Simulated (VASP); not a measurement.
# GeH₂SeCl₂: constrained RPA: how the levels kept from screening move one pair's Coulomb integrals

GeH₂SeCl₂, molecule in box, 6 atoms in the cell. PBE, constrained RPA for the effective Coulomb interaction; PAW potentials Cl_GW, Ge_d_GW, Se_GW, H_GW (PBE set).

Room added around the molecule (Å): 8; Target states: HOMO and LUMO; Empty bands asked for: 438; Cutoff of the response function (eV): 80.

## Input

INCAR.step1:
```
ENCUT = 420
PREC = Accurate
ISMEAR = -1
SIGMA = 0.02
LASPH = T
EDIFF = 1E-7
GGA = PE
ALGO = Normal
NELM = 150
LWAVE = T
LCHARG = F
```

INCAR.step2, as INCAR.step1 but for:
```
- NELM = 150
+ NELM = 40
+ NELMIN = 12
+ NBANDS = 456
+ LOPTICS = T
```

INCAR.step3:
```
ENCUT = 420
PREC = Accurate
ISMEAR = -1
SIGMA = 0.02
LASPH = T
GGA = PE
ALGO = CRPA
NBANDS = 456
ENCUTGW = 80
PRECFOCK = Fast
LOCALIZED_BASIS = BLOCH
LWAVE = F
LCHARG = F
NTARGET_STATES = 18 19
```

INCAR.step4, as INCAR.step3 but for:
```
+ NCRPA_BANDS = 18 19
```

INCAR.step5 to INCAR.step6 change the same tag again: NCRPA_BANDS = 17 18 19 20, 16 17 18 19 20 21.

KPOINTS:
```
k-points
0
Gamma
  1 1 1
```

POSCAR:
```
GeH2SeCl2
1.0
   11.3600000000      0.0000000000      0.0000000000
    0.0000000000     11.2700000000      0.0000000000
    0.0000000000      0.0000000000     11.3800000000
Cl Ge Se H
2 1 1 2
Direct
    0.3807746400      0.5486956500      0.3515114200
    0.3520686600      0.5846761300      0.6484885800
    0.4456954200      0.4866370900      0.5171529000
    0.6479313400      0.5167879300      0.5330755700
    0.4168133800      0.3547382500      0.5300263600
    0.6335563400      0.6452617500      0.5166520200
```

Commands (each step's output is kept before the next begins):
```
cat potpaw_PBE.64/Cl_GW/POTCAR potpaw_PBE.64/Ge_d_GW/POTCAR potpaw_PBE.64/Se_GW/POTCAR potpaw_PBE.64/H_GW/POTCAR > POTCAR
cp INCAR.step1 INCAR
mpirun -np 4 vasp_std > vasp.out
cp INCAR.step2 INCAR
mpirun -np 4 vasp_std > vasp.out
cp INCAR.step3 INCAR
mpirun -np 4 vasp_std > vasp.out
rm WFULL*.tmp
cp INCAR.step4 INCAR
mpirun -np 4 vasp_std > vasp.out
rm WFULL*.tmp
cp INCAR.step5 INCAR
mpirun -np 4 vasp_std > vasp.out
rm WFULL*.tmp
cp INCAR.step6 INCAR
mpirun -np 4 vasp_std > vasp.out
```

## Result

- Smallest screened Coulomb mean in the table (eV): 5.84
- Largest (eV): 5.94

The same integrals with different levels kept from screening:

| Transitions left out of the screening | Number of target states | Screened Coulomb mean (eV) | Screened exchange between states (eV) | Bare exchange between states (eV) |
|---|---|---|---|---|
| nothing | 2 | 5.84 | 0.12 | 0.19 |
| HOMO and LUMO (bands 18 to 19) | 2 | 5.84 | 0.14 | 0.19 |
| HOMO-1 to LUMO+1 (bands 17 to 20) | 2 | 5.88 | 0.14 | 0.19 |
| HOMO-2 to LUMO+2 (bands 16 to 21) | 2 | 5.94 | 0.14 | 0.19 |

Target levels:

| Band | Energy (eV) | Occupation |
|---|---|---|
| 18 | -5.95 | 1.00 |
| 19 | -2.19 | 0.00 |

VASP 6.6.1 took 314 s on 4 cores (Intel Xeon Platinum 8488C (Sapphire Rapids)), a shared host.
